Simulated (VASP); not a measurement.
Level of theory: PBE GGA, VASP's PBE PAW potentials (set 64) (plane waves; VASP).

VASP input:

File KPOINTS:
```
Automatic mesh
0
Gamma
10 10 10
0 0 0
```

INCAR:
```
ALGO  =  Normal
EDIFF  =  1E-03
EDIFFG  =  -0.03
ENCUT  =  300
GGA  =  PE
IBRION  =  2
ISIF  =  2
ISMEAR  =  0
LASPH  =  .True.
LCHARG  =  .False.
LMAXMIX  =  6
LREAL  =  .False.
LWAVE  =  .False.
NELM  =  100
NSW  =  50
PREC  =  Accurate
SIGMA  =  0.136
SYSTEM  =  Al2Au
```

POSCAR:
```
Al2Au
1
    0.0000000000     3.0149450000     3.0149450000
    3.0149450000     0.0000000000     3.0149450000
    3.0149450000     3.0149450000     0.0000000000
Al Au
2 1
Direct
  0.2447450000   0.2529980000   0.2573090000
  0.7530500000   0.7499640000   0.7472370000
  0.0022050000  -0.0029620000  -0.0045470000
```

POTCAR, in this order: Al Au (PBE.64 set). Program: vasp_std.

Output

File OUTCAR:
```
 ion  position               nearest neighbor table
   1  0.245  0.253  0.257-   3 2.57   3 2.59   3 2.64   3 2.65   2 2.98   2 3.00   2 3.01   2 3.02
                             2 3.03   2 3.05
   2  0.753  0.750  0.747-   3 2.59   3 2.61   3 2.62   3 2.62   1 2.98   1 3.00   1 3.01   1 3.02
                             1 3.03   1 3.05
   3  0.002  0.997  0.995-   1 2.57   1 2.59   2 2.59   2 2.61   2 2.62   2 2.62   1 2.64   1 2.65
  LATTYP: Found a face centered cubic cell.
 ALAT       =     6.0298900000
 Subroutine PRICEL returns:
 Original cell was already a primitive cell.
 Subroutine GETGRP returns: Found  1 space group operations
The static configuration has the point symmetry C_1 .
The dynamic configuration has the point symmetry C_1 .
 Subroutine INISYM returns: Found  1 space group operations
 Subroutine IBZKPT returns following result:
 Found    504 irreducible k-points:

 Following reciprocal coordinates:
            Coordinates               Weight
  0.000000  0.000000  0.000000      1.000000
  0.100000  0.000000  0.000000      2.000000
  0.000000  0.100000  0.000000      2.000000
  0.000000  0.000000  0.100000      2.000000
  0.100000  0.100000  0.100000      2.000000
  0.200000  0.000000  0.000000      2.000000
  0.000000  0.200000  0.000000      2.000000
  0.000000  0.000000  0.200000      2.000000
  0.200000  0.200000  0.200000      2.000000
  0.300000  0.000000  0.000000      2.000000
  0.000000  0.300000  0.000000      2.000000
  0.000000  0.000000  0.300000      2.000000
  0.300000  0.300000  0.300000      2.000000
  0.400000  0.000000  0.000000      2.000000
  0.000000  0.400000  0.000000      2.000000
  0.000000  0.000000  0.400000      2.000000
  0.400000  0.400000  0.400000      2.000000
  0.500000  0.000000  0.000000      1.000000
  0.000000  0.500000  0.000000      1.000000
  0.000000  0.000000  0.500000      1.000000
  0.500000  0.500000  0.500000      1.000000
  0.100000  0.100000  0.000000      2.000000
  0.000000  0.100000  0.100000      2.000000
  0.100000  0.000000  0.100000      2.000000
  0.200000  0.100000  0.000000      2.000000
  0.000000  0.200000  0.100000      2.000000
  0.100000  0.000000  0.200000      2.000000
  0.100000  0.100000 -0.100000      2.000000
  0.200000  0.100000  0.200000      2.000000
  0.100000  0.200000  0.000000      2.000000
  0.100000 -0.100000 -0.100000      2.000000
  0.200000  0.200000  0.100000      2.000000
  0.000000  0.100000  0.200000      2.000000
 -0.100000  0.100000 -0.100000      2.000000
  0.100000  0.200000  0.200000      2.000000
  0.200000  0.000000  0.100000      2.000000
  0.300000  0.100000  0.000000      2.000000
  0.000000  0.300000  0.100000      2.000000
  0.100000  0.000000  0.300000      2.000000
  0.100000  0.100000 -0.200000      2.000000
   k-points           NKPTS =    504   k-points in BZ     NKDIM =    504   number of bands    NBANDS=     12
   number of dos      NEDOS =    301   number of ions     NIONS =      3
   total plane-waves  NPLWV =  13824
   dimension x,y,z NGX =    24 NGY =   24 NGZ =   24
   dimension x,y,z NGXF=    48 NGYF=   48 NGZF=   48
   ions per type =               2   1
   PREC   = accura    normal or accurate (medium, high low for compatibility)
   ISTART =      0    job   : 0-new  1-cont  2-samecut
   ICHARG =      2    charge: 1-file 2-atom 10-const
   ISPIN  =      1    spin polarized calculation?
   LNONCOLLINEAR =      F non collinear calculations
   LSORBIT =      F    spin-orbit coupling
   INIWAV =      1    electr: 0-lowe 1-rand  2-diag
   ENCUT  =  300.0 eV  22.05 Ry    4.70 a.u.   6.02  6.02  6.02*2*pi/ulx,y,z
   NELM   =    100;   NELMIN=  2; NELMDL= -5     # of ELM steps
   EDIFF  = 0.1E-02   stopping-criterion for ELM
...
```

OSZICAR:
```
       N       E                     dE             d eps       ncg     rms          rms(c)
DAV:   1     0.360191418624E+02    0.36019E+02   -0.51060E+03 13224   0.728E+02
DAV:   2    -0.121478465590E+02   -0.48167E+02   -0.44328E+02 14060   0.155E+02
DAV:   3    -0.132551451004E+02   -0.11073E+01   -0.10959E+01 15152   0.230E+01
DAV:   4    -0.132628483431E+02   -0.77032E-02   -0.76993E-02 13912   0.227E+00
DAV:   5    -0.132629417872E+02   -0.93444E-04   -0.93428E-04 11976   0.269E-01    0.891E+00
DAV:   6    -0.121211729889E+02    0.11418E+01   -0.63716E+00 13552   0.282E+01    0.415E+00
DAV:   7    -0.120499256439E+02    0.71247E-01   -0.28481E-01 12824   0.605E+00    0.190E+00
DAV:   8    -0.120228975090E+02    0.27028E-01   -0.25266E-02 14084   0.120E+00    0.414E-01
DAV:   9    -0.120217760033E+02    0.11215E-02   -0.36243E-03 12416   0.720E-01    0.188E-01
DAV:  10    -0.120219217977E+02   -0.14579E-03   -0.23498E-04  6580   0.122E-01
   1 F= -.12021922E+02 E0= -.12018411E+02  d E =-.120219E+02
       N       E                     dE             d eps       ncg     rms          rms(c)
DAV:   1    -0.120270412331E+02   -0.52652E-02   -0.12287E+00 12100   0.741E+00    0.861E-02
DAV:   2    -0.120280296524E+02   -0.98842E-03   -0.10933E-02 14964   0.981E-01    0.839E-02
DAV:   3    -0.120279604805E+02    0.69172E-04   -0.16680E-04  6692   0.119E-01
   2 F= -.12027960E+02 E0= -.12024505E+02  d E =-.603868E-02
       N       E                     dE             d eps       ncg     rms          rms(c)
DAV:   1    -0.120287642938E+02   -0.73464E-03   -0.11122E+00 12096   0.708E+00    0.744E-02
DAV:   2    -0.120297154461E+02   -0.95115E-03   -0.10201E-02 15068   0.924E-01    0.670E-02
DAV:   3    -0.120296637329E+02    0.51713E-04   -0.16099E-04  6636   0.116E-01
   3 F= -.12029664E+02 E0= -.12026236E+02  d E =-.774194E-02
       N       E                     dE             d eps       ncg     rms          rms(c)
DAV:   1    -0.120296047868E+02    0.11066E-03   -0.21426E-03  9780   0.298E-01    0.216E-02
DAV:   2    -0.120295950692E+02    0.97176E-05   -0.63705E-05  6188   0.756E-02
   4 F= -.12029595E+02 E0= -.12026165E+02  d E =-.767327E-02
       N       E                     dE             d eps       ncg     rms          rms(c)
DAV:   1    -0.120299221669E+02   -0.31738E-03   -0.15273E-02 12324   0.870E-01    0.198E-02
DAV:   2    -0.120299307401E+02   -0.85732E-05   -0.14996E-04  6196   0.122E-01
   5 F= -.12029931E+02 E0= -.12026509E+02  d E =-.335671E-03
       N       E                     dE             d eps       ncg     rms          rms(c)
DAV:   1    -0.120300882474E+02   -0.16608E-03   -0.22168E-02 12972   0.104E+00    0.261E-02
DAV:   2    -0.120300992463E+02   -0.10999E-04   -0.20558E-04  6432   0.145E-01
   6 F= -.12030099E+02 E0= -.12026681E+02  d E =-.504177E-03
```

### OUTCAR
```
------------------------ aborting loop because EDIFF is reached ----------------------------------------
  FORCE on cell =-STRESS in cart. coord.  units (eV):
  Direction    XX          YY          ZZ          XY          YZ          ZX
  --------------------------------------------------------------------------------------
  Total        0.4429659      0.4427854      0.4428037      0.0098706     -0.0320817     -0.0029948
  in kB       12.9482970     12.9430224     12.9435584      0.2885253     -0.9377772     -0.0875415
  external PRESSURE =      12.9449593 kB  Pullay stress =       0.0000000 kB
  volume of cell :       54.81
      direct lattice vectors                 reciprocal lattice vectors
     0.000000000  3.014945000  3.014945000    -0.165840505  0.165840505  0.165840505
     3.014945000  0.000000000  3.014945000     0.165840505 -0.165840505  0.165840505
     3.014945000  3.014945000  0.000000000     0.165840505  0.165840505 -0.165840505
 POSITION                                       TOTAL-FORCE (eV/Angst)
 -----------------------------------------------------------------------------------
      1.50828      1.50766      1.50706        -0.008787     -0.004077      0.005158
      4.52160      4.52255      4.52240         0.003144     -0.003527      0.002198
      3.01495      3.01462      0.00043         0.005643      0.007604     -0.007355
 -----------------------------------------------------------------------------------
    total drift:                                0.007733      0.005168     -0.003103
  FREE ENERGIE OF THE ION-ELECTRON SYSTEM (eV)
  ---------------------------------------------------
  free  energy   TOTEN  =       -12.0300992463 eV

  energy  without entropy=      -12.0232635812  energy(sigma->0) =      -12.02668141

 reached required accuracy - stopping structural energy minimisation
```
(Selected blocks of OUTCAR.)

**CONTCAR**
```
Al2Au
   1.00000000000000
     0.0000000000000000    3.0149450000000000    3.0149450000000000
     3.0149450000000000    0.0000000000000000    3.0149450000000000
     3.0149450000000000    3.0149450000000000    0.0000000000000000
  Al              Au
     2     1
Direct
     0.2498298257527672    0.2500348164928831    0.2502338071490753
     0.7501543067853682    0.7498391068981894    0.7498889063493080
     0.0000158674618644    0.0001260766089276    0.9998762865016119
```

At this cut-off the stress carries a Pulay error, which pulls relaxed volumes low.

The structure comes from a computed database's Al2Au entry; how it stands against other phases isn't given here. In the starting cell atoms are displaced from their ideal sites. This run relaxes the ions in a fixed cell. The run is one of a series of settings (EDIFF = 1E-03, EDIFFG = -0.03, IBRION = 2, NSW = 50 against the base run), some of them coarse on purpose. The electron count is odd and the run is not spin-polarised, which forces a metal.
